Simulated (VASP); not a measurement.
# TaTc (F-43m) in VASP: further runs

Runs on TaTc. Level: PBEsol. Tasks: relaxation of cell and atoms, single point.

Program: VASP 6.6.1. These are calculated values, not measurements. Logs are shortened: lines on timing, memory, paths and dates and some standing lists are left out, and cuts for length are marked.

## (1) The cell of the first run

It takes space group F-43m (No. 216, cubic). The conventional cell has a = 5.671 Å, b = 5.671 Å, c = 5.671 Å, α = 90.00°, β = 90.00°, γ = 90.00°. Ta (site symmetry -43m) has 4 Tc at 2.46 Å within 3.2 Å. Within 3.2 Å of Tc (site symmetry -43m) lie 4 Ta at 2.46 Å.

## (2) Relaxation of cell and atoms, PBEsol

Contents of INCAR:

```
SYSTEM = TaTc
  PREC = Accurate
  ENCUT = 600
  EDIFF = 1E-7
  ISMEAR = 1
  SIGMA = 0.1
  LREAL = .FALSE.
  LASPH = .TRUE.
  NELM = 80
  ALGO = Normal
  ISIF = 3
  LWAVE = .FALSE.
  LCHARG = .FALSE.
  GGA = PS
  IBRION = 2
  NSW = 80
  EDIFFG = -0.03
```

Contents of KPOINTS:

```
regular mesh
0
G
  12 12 12
  0 0 0
```

Contents of POSCAR:

```
TaTc
1.0
    0.0000000000      2.8354206007      2.8354206007
    2.8354206007      0.0000000000      2.8354206007
    2.8354206007      2.8354206007      0.0000000000
Ta Tc
1 1
Direct
    0.0000000000      0.0000000000      0.0000000000
    0.2500000000      0.2500000000      0.2500000000
```

Potentials or basis: VASP PAW PBE potentials, release 64 (Ta_pv, Tc_pv).

Run with:

```bash
> cat potpaw_PBE.64/Ta_pv/POTCAR potpaw_PBE.64/Tc_pv/POTCAR > POTCAR
> mpirun -np 1 vasp_std > vasp.out
```

OUTCAR:

```text
SYSTEM = TaTc
   PREC = Accurate
   ENCUT = 600
   EDIFF = 1E-7
   ISMEAR = 1
   LREAL = .FALSE.
   LASPH = .TRUE.
   NELM = 80
   ISIF = 3
   GGA = PS
   IBRION = 2
   NSW = 80
   EDIFFG = -0.03

 ion  position               nearest neighbor table
   1  0.000  0.000  0.000-   2 2.46   2 2.46   2 2.46   2 2.46
   2  0.250  0.250  0.250-   1 2.46   1 2.46   1 2.46   1 2.46

  LATTYP: Found a face centered cubic cell.
 ALAT       =     5.6708412014

  Lattice vectors:

 A1 = (   0.0000000000,   2.8354206007,   2.8354206007)
 A2 = (   2.8354206007,   0.0000000000,   2.8354206007)
 A3 = (   2.8354206007,   2.8354206007,   0.0000000000)

Analysis of symmetry for initial positions (statically):
=====================================================================
 Subroutine PRICEL returns:
 Original cell was already a primitive cell.

 Routine SETGRP: Setting up the symmetry group for a
 face centered cubic supercell.

 Subroutine GETGRP returns: Found 24 space group operations
 (whereof 24 operations were pure point group operations)
 out of a pool of 48 trial point group operations.

The static configuration has the point symmetry T_d .

Analysis of symmetry for dynamics (positions and initial velocities):
=====================================================================
 Subroutine PRICEL returns:
 Original cell was already a primitive cell.

 Routine SETGRP: Setting up the symmetry group for a
 face centered cubic supercell.

 Subroutine GETGRP returns: Found 24 space group operations
 (whereof 24 operations were pure point group operations)
 out of a pool of 48 trial point group operations.

The dynamic configuration has the point symmetry T_d .

 Subroutine INISYM returns: Found 24 space group operations
 (whereof 24 operations are pure point group operations),
 and found     1 'primitive' translations

----------------------------------------------------------------------------------------

                                     Primitive cell

  volume of cell :      45.5914

  direct lattice vectors                    reciprocal lattice vectors
     0.000000000  2.835420601  2.835420601    -0.176340681  0.176340681  0.176340681
     2.835420601  0.000000000  2.835420601     0.176340681 -0.176340681  0.176340681
     2.835420601  2.835420601  0.000000000     0.176340681  0.176340681 -0.176340681

  length of vectors
[... 93 lines left out ...]
   NELECT =      24.0000    total number of electrons
   NUPDOWN=      -1.0000    fix difference up-down
   EMIN   =  10.00;   EMAX   =-10.00  energy-range for DOS
   EFERMI =   0.00;   METHOD = LEGACY
   ISMEAR =     1;   SIGMA  =   0.10  broadening in eV -4-tet -1-fermi 0-gaus
   EFERMI_NEDOS =   21; number of points for ismear=-14 and -15
   IALGO  =     38    algorithm
   IMIX   =      4    mixing-type and parameters
     AMIX     =   0.40;   BMIX     =  1.00
     AMIX_MAG =   1.60;   BMIX_MAG =  1.00
  volume/ion in A,a.u.               =      22.80       153.83
  Fermi-wavevector in a.u.,A,eV,Ry     =   1.321857  2.497947 23.773535  1.747306
  Thomas-Fermi vector in A             =   2.451580
   LORBIT       =      0    0 simple, 1 ext, 2 COOP (PROOUT), +10 PAW based schemes
   GGA     = PS    functional components
   LHFCALC =     F    Hartree Fock is set to
   AEXX    =    0.0000 exact exchange contribution
   IVDW    =     0    specifies the selected vdW correction
   LEPSILON=     F    determine dielectric tensor
   LRPA    =     F    only Hartree local field effects (RPA)
 conjugate gradient relaxation of ions
 non-spin polarized calculation
 Methfessel and Paxton  Order N= 1 SIGMA  =   0.10
  energy-cutoff  :      600.00
  volume of cell :       45.59
 maximum number of plane-waves:      1540
   NGX = 17   NGY = 17   NGZ = 17

--------------------------------------- Ionic step        1  -------------------------------------------

 number of electron      24.0000001 magnetization

 Free energy of the ion-electron system (eV)
  ---------------------------------------------------
  ext. energy  EPLUGINS =         0.00000000
  ---------------------------------------------------
  free energy    TOTEN  =       -19.95354211 eV

  energy without entropy =      -19.95417821  energy(sigma->0) =      -19.95375414

------------------------ aborting loop because EDIFF is reached ----------------------------------------

  FORCE on cell =-STRESS in cart. coord.  units (eV):
  Direction    XX          YY          ZZ          XY          YZ          ZX
  --------------------------------------------------------------------------------------
  -------------------------------------------------------------------------------------
  Total        0.0944739      0.0944739      0.0944739      0.0000000     -0.0000000      0.0000000
  in kB        3.3200160      3.3200160      3.3200160      0.0000000     -0.0000000      0.0000000
  external PRESSURE =       3.3200160 kB  Pullay stress =       0.0000000 kB
[... 59 lines left out ...]
--------------------------------------- Ionic step        3  -------------------------------------------

 number of electron      24.0000001 magnetization

 Free energy of the ion-electron system (eV)
  ---------------------------------------------------
  ext. energy  EPLUGINS =         0.00000000
  ---------------------------------------------------
  free energy    TOTEN  =       -19.95367508 eV

  energy without entropy =      -19.95436257  energy(sigma->0) =      -19.95390425

 E-fermi :   4.7279     XC(G=0): -11.0198

 val. band max:        4.7271828421   @ k =   0.5000   0.5000   0.0000
 cond. band min:       4.7432424174   @ k =  -0.3333   0.5000   0.1667
 fundamental gap:      0.0160595752
 Fermi energy:         4.7279283478

 k-point     1 :       0.0000    0.0000    0.0000
  band No.  band energies     occupation
      1     -32.9117      2.00000
      2     -32.9117      2.00000
      3     -32.9117      2.00000
      4     -29.2284      2.00000
      5     -29.2284      2.00000
      6     -29.2284      2.00000
[... 433 lines left out ...]
      3     -32.8740      2.00000
      4     -29.2784      2.00000
      5     -29.1704      2.00000
      6     -29.1493      2.00000
[... 8 lines left out ...]
     15       7.0943      0.00000
     16       8.8196      0.00000

 [... further k-points ...]

------------------------ aborting loop because EDIFF is reached ----------------------------------------

  FORCE on cell =-STRESS in cart. coord.  units (eV):
  Direction    XX          YY          ZZ          XY          YZ          ZX
  --------------------------------------------------------------------------------------
  -------------------------------------------------------------------------------------
  Total       -0.0000300     -0.0000300     -0.0000300      0.0000000      0.0000000     -0.0000000
  in kB       -0.0010518     -0.0010518     -0.0010518      0.0000000      0.0000000     -0.0000000
  external PRESSURE =      -0.0010518 kB  Pullay stress =       0.0000000 kB
[... 17 lines left out ...]
  FREE ENERGIE OF THE ION-ELECTRON SYSTEM (eV)
  ---------------------------------------------------
  free  energy   TOTEN  =       -19.9536750842 eV

  energy  without entropy=      -19.9543625677  energy(sigma->0) =      -19.95390425

 reached required accuracy - stopping structural energy minimisation
```

OSZICAR:

```text
N       E                     dE             d eps       ncg     rms          rms(c)
DAV:   1     0.260654867668E+03    0.26065E+03   -0.15292E+04  2304   0.164E+03
DAV:   2    -0.144384904489E+02   -0.27509E+03   -0.27269E+03  2768   0.429E+02
DAV:   3    -0.205684511446E+02   -0.61300E+01   -0.60267E+01  2976   0.683E+01
[... 28 lines left out ...]
DAV:   5    -0.199536788710E+02   -0.46427E-04   -0.12446E-04  2440   0.637E-02    0.235E-02
DAV:   6    -0.199536740489E+02    0.48220E-05   -0.48544E-05  2904   0.471E-02    0.890E-03
DAV:   7    -0.199536752996E+02   -0.12507E-05   -0.85621E-06  3216   0.184E-02    0.386E-03
DAV:   8    -0.199536750436E+02    0.25608E-06   -0.10663E-06  2496   0.694E-03    0.557E-04
DAV:   9    -0.199536750842E+02   -0.40617E-07   -0.24924E-08  1192   0.132E-03
   3 F= -.19953675E+02 E0= -.19953904E+02  d E =-.132975E-03
```

Wall time 68 s (1 thread of Intel Xeon 6975P-C, shared host); peak memory 0.24 GiB.

What came out:

| Quantity | Value |
| --- | --- |
| Free energy | -19.9537 eV |
| Relaxed volume | 22.86 Å³/atom |
| Relaxed cell | a = 4.014 Å, b = 4.014 Å, c = 4.014 Å, α = 60.00°, β = 60.00°, γ = 60.00° |
| Space group after relaxing (to 0.1 Å) | F-43m (No. 216) |
| Energy gained by relaxing | 0.1 meV/atom |
| Ionic steps | 3 |
| Pressure after relaxing | 0.0 GPa |
| Band gap on the k mesh | zero (bands 12 and 13 overlap by 0.06 eV) |

The path:
| step | energy change (eV) | largest force (eV/Å) | pressure (GPa) | volume (Å³) |
| --- | --- | --- | --- | --- |
| 1 | 0.0000 | 0.0000 | 0.33 | 45.59 |
| 2 | 0.0001 | 0.0000 | -0.46 | 45.90 |
| 3 | -0.0001 | 0.0000 | 0.00 | 45.72 |

Final structure:
```xyz
2
Lattice="0.0000 2.8381 2.8381 2.8381 0.0000 2.8381 2.8381 2.8381 0.0000" Properties=species:S:1:pos:R:3 pbc="T T T"
Ta    0.0000    0.0000    0.0000
Tc    1.4191    1.4191    1.4191
```

Caveat: the PAW data sets were made with another functional, which shifts forces and pressure a little; spin-orbit coupling is left out, which moves the levels of the heavy elements.

## (3) Single point, PBEsol

Contents of INCAR:

```
SYSTEM = TaTc
  PREC = Accurate
  ENCUT = 520
  EDIFF = 1E-6
  ISMEAR = 1
  SIGMA = 0.1
  LREAL = .FALSE.
  LASPH = .TRUE.
  NELM = 60
  ALGO = Normal
  ISIF = 2
  LWAVE = .FALSE.
  LCHARG = .FALSE.
  GGA = PS
  NBANDS = 19
```

KPOINTS is that of step 2.

POSCAR is that of step 2.

Potentials or basis: VASP PAW PBE potentials, release 64 (Ta_pv, Tc_pv).

Run with:

```bash
> cat potpaw_PBE.64/Ta_pv/POTCAR potpaw_PBE.64/Tc_pv/POTCAR > POTCAR
> mpirun -np 1 vasp_std > vasp.out
```

OUTCAR:

```text
SYSTEM = TaTc
   PREC = Accurate
   ENCUT = 520
   EDIFF = 1E-6
   ISMEAR = 1
   LREAL = .FALSE.
   LASPH = .TRUE.
   NELM = 60
   ISIF = 2
   GGA = PS

 ion  position               nearest neighbor table
   1  0.000  0.000  0.000-   2 2.46   2 2.46   2 2.46   2 2.46
   2  0.250  0.250  0.250-   1 2.46   1 2.46   1 2.46   1 2.46

  LATTYP: Found a face centered cubic cell.
 ALAT       =     5.6708412014

  Lattice vectors:

 A1 = (   0.0000000000,   2.8354206007,   2.8354206007)
 A2 = (   2.8354206007,   0.0000000000,   2.8354206007)
 A3 = (   2.8354206007,   2.8354206007,   0.0000000000)

Analysis of symmetry for initial positions (statically):
=====================================================================
 Subroutine PRICEL returns:
 Original cell was already a primitive cell.

 Routine SETGRP: Setting up the symmetry group for a
 face centered cubic supercell.

 Subroutine GETGRP returns: Found 24 space group operations
 (whereof 24 operations were pure point group operations)
 out of a pool of 48 trial point group operations.

The static configuration has the point symmetry T_d .

[... 158 lines left out ...]

  energy without entropy =      -19.95370024  energy(sigma->0) =      -19.95327571

 E-fermi :   4.7547     XC(G=0): -11.0336

 val. band max:        4.7541664802   @ k =  -0.2500   0.5000   0.2500
 cond. band min:       4.7605334117   @ k =   0.5000   0.5000   0.0000
 fundamental gap:      0.0063669315
 Fermi energy:         4.7546893258

 k-point     1 :       0.0000    0.0000    0.0000
  band No.  band energies     occupation
      1     -32.8876      2.00000
      2     -32.8876      2.00000
      3     -32.8876      2.00000
      4     -29.1996      2.00000
      5     -29.1996      2.00000
      6     -29.1996      2.00000
[... 505 lines left out ...]
      6     -29.1193      2.00000
[... 11 lines left out ...]
     18       9.8023      0.00000
     19      13.4780      0.00000

 [... further k-points ...]

------------------------ aborting loop because EDIFF is reached ----------------------------------------

  FORCE on cell =-STRESS in cart. coord.  units (eV):
  Direction    XX          YY          ZZ          XY          YZ          ZX
  --------------------------------------------------------------------------------------
  -------------------------------------------------------------------------------------
  Total        0.0775962      0.0775962      0.0775962      0.0000000      0.0000000      0.0000000
  in kB        2.7268977      2.7268977      2.7268977      0.0000000      0.0000000      0.0000000
  external PRESSURE =       2.7268977 kB  Pullay stress =       0.0000000 kB

 VOLUME and BASIS-vectors are now :
 -----------------------------------------------------------------------------
  energy-cutoff  :      520.00
  volume of cell :       45.59
      direct lattice vectors                 reciprocal lattice vectors
     0.000000000  2.835420601  2.835420601    -0.176340681  0.176340681  0.176340681
     2.835420601  0.000000000  2.835420601     0.176340681 -0.176340681  0.176340681
     2.835420601  2.835420601  0.000000000     0.176340681  0.176340681 -0.176340681

 POSITION                                       TOTAL-FORCE (eV/Angst)
 -----------------------------------------------------------------------------------
      0.00000      0.00000      0.00000        -0.000000     -0.000000     -0.000000
      1.41771      1.41771      1.41771         0.000000      0.000000      0.000000
 -----------------------------------------------------------------------------------
    total drift:                                0.000000      0.000000      0.000000

  FREE ENERGIE OF THE ION-ELECTRON SYSTEM (eV)
  ---------------------------------------------------
  free  energy   TOTEN  =       -19.9530634452 eV

  energy  without entropy=      -19.9537002360  energy(sigma->0) =      -19.95327571
```

OSZICAR:

```text
N       E                     dE             d eps       ncg     rms          rms(c)
DAV:   1     0.251807511347E+03    0.25181E+03   -0.13970E+04  2736   0.124E+03
DAV:   2    -0.137360597006E+02   -0.26554E+03   -0.26002E+03  3154   0.364E+02
DAV:   3    -0.205555939114E+02   -0.68195E+01   -0.67372E+01  3325   0.624E+01
DAV:   4    -0.206225650649E+02   -0.66971E-01   -0.66864E-01  3158   0.633E+00
DAV:   5    -0.206232416835E+02   -0.67662E-03   -0.67654E-03  3158   0.632E-01    0.175E+01
DAV:   6    -0.205858849975E+02    0.37357E-01   -0.83775E+00  2938   0.141E+01    0.133E+01
DAV:   7    -0.200600119912E+02    0.52587E+00   -0.55022E+00  2830   0.148E+01    0.706E+00
DAV:   8    -0.199547420006E+02    0.10527E+00   -0.38387E-01  3099   0.398E+00    0.762E-01
DAV:   9    -0.199530895323E+02    0.16525E-02   -0.10946E-02  2918   0.806E-01    0.211E-01
DAV:  10    -0.199530711399E+02    0.18392E-04   -0.66216E-04  3283   0.202E-01    0.758E-02
DAV:  11    -0.199530663274E+02    0.48125E-05   -0.17860E-04  3044   0.846E-02    0.319E-02
DAV:  12    -0.199530637171E+02    0.26103E-05   -0.26612E-05  3004   0.343E-02    0.638E-03
DAV:  13    -0.199530634452E+02    0.27191E-06   -0.20744E-06  1784   0.906E-03
   1 F= -.19953063E+02 E0= -.19953276E+02  d E =0.636791E-03
```

It took 29 s on 1 thread of Intel Xeon 6975P-C (Granite Rapids), shared host; peak memory 0.2 GiB.

Results:

```yaml
Free_energy: -19.9531 eV
Pressure: 0.3 GPa
Band_gap_on_the_k_mesh: zero (bands 12 and 13 overlap by 0.07 eV)
```

Caveat: the PAW data sets were made with another functional, which shifts forces and pressure a little; spin-orbit coupling is left out, which moves the levels of the heavy elements.

[end of part 1 of 2]
